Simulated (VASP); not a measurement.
These are PBE GGA, VASP's PBE PAW potentials (set 64) (plane waves; VASP) values and carry that method's errors.

VASP input:

INCAR:
```
ALGO = Fast
EDIFF = 1E-5
EDIFFG = -0.03
ENCUT = 400
GGA = PE
IBRION = 2
ISIF = 2
ISMEAR = 0
ISPIN = 2
ISYM = 0
LASPH = .TRUE.
LCHARG = .FALSE.
LMAXMIX = 4
LORBIT = 10
LREAL = Auto
LWAVE = .TRUE.
MAGMOM = 63*0.0159
NELECT = 249.0
NELM = 100
NELMIN = 4
NSW = 60
NUPDOWN = 1
PREC = Normal
SIGMA = 0.05
SYSTEM = Ga32As31
```

**KPOINTS**
```
Automatic
0
Gamma
1 1 1
```

**POSCAR**
```
Ga32As31
1
   11.5222104216     0.0000000000     0.0000000000
    0.0000000000    11.5222104216    -0.0000000000
   -0.0000000000    -0.0000000000    11.5222104216
Ga As
32 31
Direct
  0.5000000000   0.0000000000   0.0000000000
  0.7500000000   0.2500000000   0.0000000000
  0.7500000000   0.0000000000   0.2500000000
  0.0000000000   0.0000000000   0.0000000000
  0.2500000000   0.2500000000   0.0000000000
  0.5000000000   0.5000000000   0.0000000000
  0.7500000000   0.7500000000   0.0000000000
  0.2500000000   0.0000000000   0.2500000000
  0.4978500000   0.2461890000   0.2537800000
  0.7504130000   0.5041350000   0.2535160000
  0.5000000000   0.0000000000   0.5000000000
  0.7539450000   0.2542710000   0.4982430000
  0.7500000000   0.0000000000   0.7500000000
  0.0000000000   0.5000000000   0.0000000000
  0.2500000000   0.7500000000   0.0000000000
  0.0000000000   0.2500000000   0.2500000000
  0.2500000000   0.5000000000   0.2500000000
  0.5000000000   0.7500000000   0.2500000000
  0.0000000000   0.0000000000   0.5000000000
  0.2500000000   0.2500000000   0.5000000000
  0.5010740000   0.5041450000   0.5014650000
  0.7500000000   0.7500000000   0.5000000000
  0.2500000000   0.0000000000   0.7500000000
  0.5000000000   0.2500000000   0.7500000000
  0.7500000000   0.5000000000   0.7500000000
  0.0000000000   0.7500000000   0.2500000000
  0.0000000000   0.5000000000   0.5000000000
  0.2500000000   0.7500000000   0.5000000000
  0.0000000000   0.2500000000   0.7500000000
  0.2500000000   0.5000000000   0.7500000000
  0.5000000000   0.7500000000   0.7500000000
  0.0000000000   0.7500000000   0.7500000000
  0.6250000000   0.1250000000   0.1250000000
  0.8750000000   0.3750000000   0.1250000000
  0.8750000000   0.1250000000   0.3750000000
  0.1250000000   0.1250000000   0.1250000000
  0.3750000000   0.3750000000   0.1250000000
  0.6250000000   0.6250000000   0.1250000000
  0.8750000000   0.8750000000   0.1250000000
  0.3750000000   0.1250000000   0.3750000000
  0.8750000000   0.6250000000   0.3750000000
  0.6250000000   0.1250000000   0.6250000000
  0.8750000000   0.3750000000   0.6250000000
  0.8750000000   0.1250000000   0.8750000000
  0.1250000000   0.6250000000   0.1250000000
  0.3750000000   0.8750000000   0.1250000000
  0.1250000000   0.3750000000   0.3750000000
  0.3750000000   0.6250000000   0.3750000000
  0.6250000000   0.8750000000   0.3750000000
  0.1250000000   0.1250000000   0.6250000000
  0.3750000000   0.3750000000   0.6250000000
  0.6250000000   0.6250000000   0.6250000000
  0.8750000000   0.8750000000   0.6250000000
  0.3750000000   0.1250000000   0.8750000000
  0.6250000000   0.3750000000   0.8750000000
  0.8750000000   0.6250000000   0.8750000000
  0.1250000000   0.8750000000   0.3750000000
  0.1250000000   0.6250000000   0.6250000000
  0.3750000000   0.8750000000   0.6250000000
  0.1250000000   0.3750000000   0.8750000000
  0.3750000000   0.6250000000   0.8750000000
  0.6250000000   0.8750000000   0.8750000000
  0.1250000000   0.8750000000   0.8750000000
```

POTCAR, in this order: Ga As (PBE.64 set). Program: vasp_gam.

Output

**OSZICAR**
```
       N       E                     dE             d eps       ncg     rms          rms(c)
DAV:   1     0.149173492717E+04    0.14917E+04   -0.89174E+04   632   0.110E+03
DAV:   2    -0.685635803055E+02   -0.15603E+04   -0.14969E+04   810   0.200E+02
DAV:   3    -0.256131119670E+03   -0.18757E+03   -0.18303E+03   760   0.707E+01
DAV:   4    -0.262622158085E+03   -0.64910E+01   -0.64391E+01   736   0.138E+01
DAV:   5    -0.262793638961E+03   -0.17148E+00   -0.17081E+00   824   0.213E+00    0.202E+01
RMM:   6    -0.258248494863E+03    0.45451E+01   -0.68432E+00   632   0.358E+00    0.117E+01
RMM:   7    -0.257627486062E+03    0.62101E+00   -0.95750E+00   632   0.410E+00    0.279E+00
RMM:   8    -0.257515529899E+03    0.11196E+00   -0.13921E+00   632   0.207E+00    0.836E-01
RMM:   9    -0.257495038082E+03    0.20492E-01   -0.10518E-01   638   0.616E-01    0.334E-01
RMM:  10    -0.257498086814E+03   -0.30487E-02   -0.25554E-02   638   0.264E-01    0.223E-01
RMM:  11    -0.257500039391E+03   -0.19526E-02   -0.65643E-03   632   0.151E-01    0.989E-02
RMM:  12    -0.257500448067E+03   -0.40868E-03   -0.14586E-03   651   0.733E-02    0.468E-02
RMM:  13    -0.257500462925E+03   -0.14858E-04   -0.53611E-04   641   0.370E-02    0.144E-02
RMM:  14    -0.257500499519E+03   -0.36594E-04   -0.19071E-04   693   0.219E-02    0.130E-02
RMM:  15    -0.257500491857E+03    0.76616E-05   -0.25926E-05   410   0.932E-03
   1 F= -.25750049E+03 E0= -.25748136E+03  d E =-.257500E+03  mag=     1.0000
       N       E                     dE             d eps       ncg     rms          rms(c)
DAV:   1    -0.257576598486E+03   -0.76099E-01   -0.22125E+00   696   0.274E+00    0.562E-01
RMM:   2    -0.257590465161E+03   -0.13867E-01   -0.17364E-01   632   0.730E-01    0.178E-01
RMM:   3    -0.257592550271E+03   -0.20851E-02   -0.24100E-02   655   0.280E-01    0.102E-01
RMM:   4    -0.257592630457E+03   -0.80186E-04   -0.37853E-03   643   0.112E-01    0.409E-02
RMM:   5    -0.257592723480E+03   -0.93023E-04   -0.98319E-04   697   0.520E-02    0.222E-02
RMM:   6    -0.257592736315E+03   -0.12835E-04   -0.14360E-04   622   0.209E-02    0.134E-02
RMM:   7    -0.257592740138E+03   -0.38229E-05   -0.31115E-05   422   0.101E-02
   2 F= -.25759274E+03 E0= -.25757347E+03  d E =-.922483E-01  mag=     1.0000
       N       E                     dE             d eps       ncg     rms          rms(c)
DAV:   1    -0.257597814964E+03   -0.50786E-02   -0.31369E-01   696   0.104E+00    0.211E-01
RMM:   2    -0.257599778130E+03   -0.19632E-02   -0.24588E-02   632   0.275E-01    0.667E-02
RMM:   3    -0.257600080357E+03   -0.30223E-03   -0.34459E-03   660   0.106E-01    0.382E-02
RMM:   4    -0.257600090909E+03   -0.10552E-04   -0.51567E-04   639   0.419E-02    0.151E-02
RMM:   5    -0.257600103799E+03   -0.12890E-04   -0.13207E-04   645   0.195E-02    0.818E-03
RMM:   6    -0.257600105661E+03   -0.18618E-05   -0.19065E-05   412   0.789E-03
   3 F= -.25760011E+03 E0= -.25758084E+03  d E =-.996138E-01  mag=     1.0000
       N       E                     dE             d eps       ncg     rms          rms(c)
DAV:   1    -0.257605375903E+03   -0.52721E-02   -0.10536E-01   688   0.618E-01    0.128E-01
RMM:   2    -0.257605939887E+03   -0.56398E-03   -0.77736E-03   632   0.161E-01    0.421E-02
RMM:   3    -0.257606036379E+03   -0.96492E-04   -0.11683E-03   650   0.647E-02    0.250E-02
RMM:   4    -0.257606037656E+03   -0.12769E-05   -0.17874E-04   636   0.255E-02    0.951E-03
RMM:   5    -0.257606042499E+03   -0.48431E-05   -0.47591E-05   473   0.123E-02
   4 F= -.25760604E+03 E0= -.25758677E+03  d E =-.593684E-02  mag=     1.0000
       N       E                     dE             d eps       ncg     rms          rms(c)
DAV:   1    -0.257607224781E+03   -0.11871E-02   -0.63977E-02   688   0.482E-01    0.100E-01
RMM:   2    -0.257607580797E+03   -0.35602E-03   -0.48025E-03   632   0.127E-01    0.334E-02
RMM:   3    -0.257607644504E+03   -0.63708E-04   -0.73627E-04   653   0.512E-02    0.203E-02
RMM:   4    -0.257607645834E+03   -0.13298E-05   -0.11055E-04   634   0.202E-02    0.746E-03
RMM:   5    -0.257607649123E+03   -0.32890E-05   -0.29948E-05   442   0.981E-03
   5 F= -.25760765E+03 E0= -.25758838E+03  d E =-.754346E-02  mag=     1.0000
       N       E                     dE             d eps       ncg     rms          rms(c)
DAV:   1    -0.257607658069E+03   -0.12235E-04   -0.53719E-04   752   0.442E-02    0.998E-03
RMM:   2    -0.257607662043E+03   -0.39740E-05   -0.45363E-05   478   0.123E-02    0.380E-03
RMM:   3    -0.257607662891E+03   -0.84793E-06   -0.70302E-06   346   0.509E-03    0.243E-03
RMM:   4    -0.257607662991E+03   -0.99823E-07   -0.55323E-07   168   0.197E-03
   6 F= -.25760766E+03 E0= -.25758840E+03  d E =-.755733E-02  mag=     1.0000
       N       E                     dE             d eps       ncg     rms          rms(c)
DAV:   1    -0.257608918439E+03   -0.12555E-02   -0.28276E-02   656   0.316E-01    0.608E-02
RMM:   2    -0.257609062964E+03   -0.14453E-03   -0.18103E-03   632   0.782E-02    0.200E-02
RMM:   3    -0.257609089293E+03   -0.26329E-04   -0.28824E-04   668   0.315E-02    0.122E-02
RMM:   4    -0.257609090687E+03   -0.13939E-05   -0.38564E-05   449   0.121E-02
   7 F= -.25760909E+03 E0= -.25758982E+03  d E =-.142770E-02  mag=     1.0000
       N       E                     dE             d eps       ncg     rms          rms(c)
DAV:   1    -0.257609375542E+03   -0.28625E-03   -0.53737E-02   664   0.436E-01    0.839E-02
RMM:   2    -0.257609656764E+03   -0.28122E-03   -0.34926E-03   632   0.109E-01    0.281E-02
RMM:   3    -0.257609709967E+03   -0.53202E-04   -0.56720E-04   668   0.441E-02    0.175E-02
RMM:   4    -0.257609713092E+03   -0.31249E-05   -0.76781E-05   573   0.170E-02
   8 F= -.25760971E+03 E0= -.25759045E+03  d E =-.205010E-02  mag=     1.0000
       N       E                     dE             d eps       ncg     rms          rms(c)
DAV:   1    -0.257610556427E+03   -0.84646E-03   -0.30362E-02   704   0.326E-01    0.523E-02
RMM:   2    -0.257610681848E+03   -0.12542E-03   -0.14824E-03   632   0.720E-02    0.199E-02
RMM:   3    -0.257610708109E+03   -0.26261E-04   -0.25103E-04   662   0.298E-02    0.132E-02
RMM:   4    -0.257610711050E+03   -0.29410E-05   -0.35449E-05   442   0.117E-02
   9 F= -.25761071E+03 E0= -.25759145E+03  d E =-.997958E-03  mag=     1.0000
```

File OUTCAR:
```
------------------------ aborting loop because EDIFF is reached ----------------------------------------
  FORCE on cell =-STRESS in cart. coord.  units (eV):
  Direction    XX          YY          ZZ          XY          YZ          ZX
  --------------------------------------------------------------------------------------
  Total      -11.7117398    -11.7643964    -11.7262742      0.1580003      0.1271280      0.0847467
  in kB      -12.2666110    -12.3217623    -12.2818340      0.1654860      0.1331510      0.0887617
  external PRESSURE =     -12.2900691 kB  Pullay stress =       0.0000000 kB
  volume of cell :     1529.70
      direct lattice vectors                 reciprocal lattice vectors
    11.522210422  0.000000000  0.000000000     0.086788903  0.000000000  0.000000000
     0.000000000 11.522210422  0.000000000     0.000000000  0.086788903  0.000000000
     0.000000000  0.000000000 11.522210422     0.000000000  0.000000000  0.086788903
  FREE ENERGIE OF THE ION-ELECTRON SYSTEM (eV)
  ---------------------------------------------------
  free  energy   TOTEN  =      -257.6107110500 eV

  energy  without entropy=     -257.5721975621  energy(sigma->0) =     -257.59145431

 total charge

# of ion       s       p       d       tot
------------------------------------------
    1        1.076   1.109   0.120   2.306
    2        1.058   1.131   0.123   2.313
    3        1.058   1.131   0.123   2.313
    4        1.063   1.124   0.123   2.310
    5        1.076   1.108   0.120   2.304
    6        1.058   1.131   0.123   2.312
    7        1.076   1.108   0.120   2.305
    8        1.076   1.109   0.120   2.305
    9        1.122   0.949   0.092   2.162
   10        1.121   0.946   0.092   2.159
   11        1.058   1.132   0.123   2.313
   12        1.122   0.943   0.091   2.156
   13        1.076   1.108   0.120   2.304
   14        1.076   1.109   0.120   2.305
   15        1.063   1.125   0.123   2.310
   16        1.058   1.132   0.123   2.313
   17        1.058   1.132   0.123   2.313
   18        1.058   1.131   0.123   2.312
   19        1.076   1.110   0.120   2.306
   20        1.058   1.131   0.123   2.312
   21        1.121   0.948   0.092   2.161
   22        1.058   1.132   0.123   2.313
   23        1.063   1.125   0.123   2.311
   24        1.058   1.132   0.124   2.314
   25        1.058   1.130   0.123   2.311
   26        1.076   1.110   0.120   2.306
   27        1.058   1.131   0.123   2.313
   28        1.076   1.110   0.120   2.307
   29        1.076   1.108   0.120   2.305
   30        1.076   1.110   0.120   2.306
   31        1.076   1.110   0.120   2.306
   32        1.063   1.125   0.123   2.311
   33        1.208   1.561   0.024   2.794
   34        1.208   1.561   0.024   2.794
   35        1.209   1.561   0.024   2.793
   36        1.204   1.577   0.024   2.805
   37        1.209   1.561   0.024   2.793
   38        1.209   1.560   0.024   2.792
   39        1.204   1.578   0.024   2.805
   40        1.209   1.560   0.024   2.793
   41        1.209   1.561   0.024   2.793
   42        1.209   1.561   0.024   2.793
   43        1.209   1.560   0.024   2.792
   44        1.204   1.577   0.024   2.805
   45        1.204   1.578   0.024   2.805
   46        1.204   1.577   0.024   2.805
   47        1.199   1.580   0.024   2.802
   48        1.209   1.561   0.024   2.793
   49        1.199   1.580   0.024   2.802
   50        1.204   1.577   0.024   2.805
   51        1.208   1.561   0.024   2.793
   52        1.209   1.560   0.024   2.793
   53        1.204   1.577   0.024   2.805
   54        1.204   1.577   0.024   2.805
   55        1.199   1.580   0.024   2.803
   56        1.204   1.577   0.024   2.805
   57        1.223   1.547   0.023   2.793
   58        1.204   1.577   0.024   2.805
   59        1.204   1.577   0.024   2.805
   60        1.223   1.545   0.023   2.791
   61        1.204   1.578   0.024   2.805
   62        1.223   1.546   0.023   2.792
   63        1.201   1.578   0.024   2.803
--------------------------------------------------
tot         71.761  83.780   4.520 160.061

 magnetization (x)

# of ion       s       p       d       tot
------------------------------------------
    1       -0.001   0.002   0.002   0.003
    2       -0.001   0.005   0.002   0.007
    3       -0.001   0.005   0.002   0.007
    4       -0.001   0.002   0.002   0.004
    5       -0.001   0.002   0.002   0.004
    6       -0.001   0.005   0.002   0.007
    7       -0.001   0.002   0.002   0.003
    8       -0.001   0.002   0.002   0.004
    9        0.002   0.007   0.001   0.009
   10        0.002   0.007   0.001   0.009
   11       -0.001   0.005   0.002   0.007
   12        0.002   0.006   0.001   0.009
   13       -0.001   0.002   0.002   0.003
   14       -0.001   0.002   0.002   0.003
   15       -0.001   0.002   0.002   0.004
   16       -0.001   0.005   0.002   0.007
   17       -0.001   0.005   0.002   0.007
   18       -0.001   0.005   0.002   0.007
...
```
(Selected blocks of OUTCAR.)

### CONTCAR
```
Ga32As31
   1.00000000000000
    11.5222104216000005    0.0000000000000000    0.0000000000000000
     0.0000000000000000   11.5222104216000005    0.0000000000000000
     0.0000000000000000    0.0000000000000000   11.5222104216000005
  Ga              As
    32    31
Direct
     0.4989347968419701    0.0002394442151476    0.0000688166580881
     0.7501400084076271    0.2502418380625610    0.9995203939865246
     0.7502553068254103    0.9990086417559979    0.2498587997641133
     0.0001106823586886    0.9998856223358586    0.9997266570075226
     0.2504557242080159    0.2489420612813490    0.0001942076084898
     0.4998980954024921    0.4998562605054930    0.9993184952216044
     0.7511575511302838    0.7500442219368522    0.0000871560047531
     0.2497370889257676    0.9998784837791446    0.2487779316525223
     0.4980860315313203    0.2474674386001013    0.2491672290046064
     0.7512601186296605    0.5020883992773761    0.2497724571465582
     0.5004533806379187    0.9991446814336186    0.5008206091740675
     0.7515377184635432    0.2504035701260737    0.4998496334133949
     0.7509167265490606    0.0009186340910680    0.7496115923124240
     0.9996442957277959    0.5009612177088927    0.0005166058262082
     0.2498248096884391    0.7500517388314061    0.9997493609467953
     0.0009685474779371    0.2499177391493491    0.2495123254727392
     0.2489891364776770    0.4999446936992952    0.2497923482287064
     0.4997640125369140    0.7513756295134053    0.2497184602860947
     0.9999551161255609    0.0003301120992475    0.5011465396635572
     0.2488450687617920    0.2502575885645433    0.5004824952954104
     0.4983704247606250    0.5026135709399561    0.5018837594607291
     0.7503976099748355    0.7515215232162376    0.5003840119795949
     0.2498997363761747    0.9998751796971673    0.7503160038458552
     0.5001847358392664    0.2496479786571793    0.7506384018651561
     0.7502777243298633    0.5001315810436978    0.7514380040254608
     0.0001757513697739    0.7500952683138183    0.2487118859760048
     0.0014089446224630    0.5003700029397138    0.5004953527493020
     0.2501617617618666    0.7501889086610973    0.5011634352834667
     0.9999890779370405    0.2486917777434044    0.7503348344594833
     0.2503343386639996    0.5010351512114739    0.7500572599606421
     0.4987020313548405    0.7501193827617284    0.7505170705523276
     0.0001711147499829    0.7501637184485673    0.7502892497458096
     0.6259453527191664    0.1257511027157657    0.1259229298371422
     0.8738013255365824    0.3743840494647249    0.1264100446254341
     0.8743014608730678    0.1259493969130798    0.3739615287396375
     0.1251576569437519    0.1249401113646179    0.1247526968456853
     0.3761212207728495    0.3757893270575764    0.1262275525831520
     0.6240748853910235    0.6242629435848587    0.1259714513102529
     0.8751892313010625    0.8748924200479320    0.1248854612002682
     0.3754244182555074    0.1252871273826055    0.3766153661826586
     0.8746674783299994    0.6246857555824727    0.3764178236331749
     0.6245639954796286    0.1267108393850257    0.6234921121264128
     0.8744692738003392    0.3761134173708622    0.6243415284198677
     0.8749124819781832    0.1250502262295710    0.8750997107631558
     0.1249453965204108    0.6250101124725258    0.1248977989801459
     0.3748033617382737    0.8752118832699737    0.1247364761283150
     0.1249840831869985    0.3749990414347060    0.3748940365683787
     0.3756534032592960    0.6244605911175709    0.3738381436614387
     0.6250406341861323    0.8751535085088851    0.3750376564748723
     0.1249243863354408    0.1248590465311795    0.6251842362378716
     0.3760314585744630    0.3741910816383788    0.6242592997366380
     0.6263114767735889    0.6246992204851846    0.6246345513363103
     0.8752652101395217    0.8754224377122805    0.6253273420669156
     0.3750936106815625    0.1249879210983250    0.8749713626208536
     0.6249450877219355    0.3748369642063661    0.8751009890963821
     0.8752562088823246    0.6251585914088514    0.8752642950329772
     0.1249033772957078    0.8750197845412712    0.3751748396845681
     0.1253874015719117    0.6253207461998050    0.6253023476172471
     0.3749602777246963    0.8749397302090872    0.6252302813115829
     0.1250006308741626    0.3751119966334907    0.8751468812922081
     0.3749747448431350    0.6249229635266079    0.8750946074058774
     0.6251718581657242    0.8752432597738786    0.8749187873384946
     0.1249931416949517    0.8749623415317194    0.8749704765640707
```

The cell is charged, with a uniform compensating background. The supercell is sampled at Γ alone, which is coarse: total energies, pressure and levels can be off, energies of defects by several tenths of an eV.

The cell is a supercell with a defect, built from GaAs (zinc blende): vac_As, charge +2. The unpaired spin is spread over the As p states of the whole cell, not held on the Ga atoms around the vacancy: the last hole sits in the valence band, so this isn't a localised +2 state of the vacancy. The energy has no correction for the charge's periodic images.
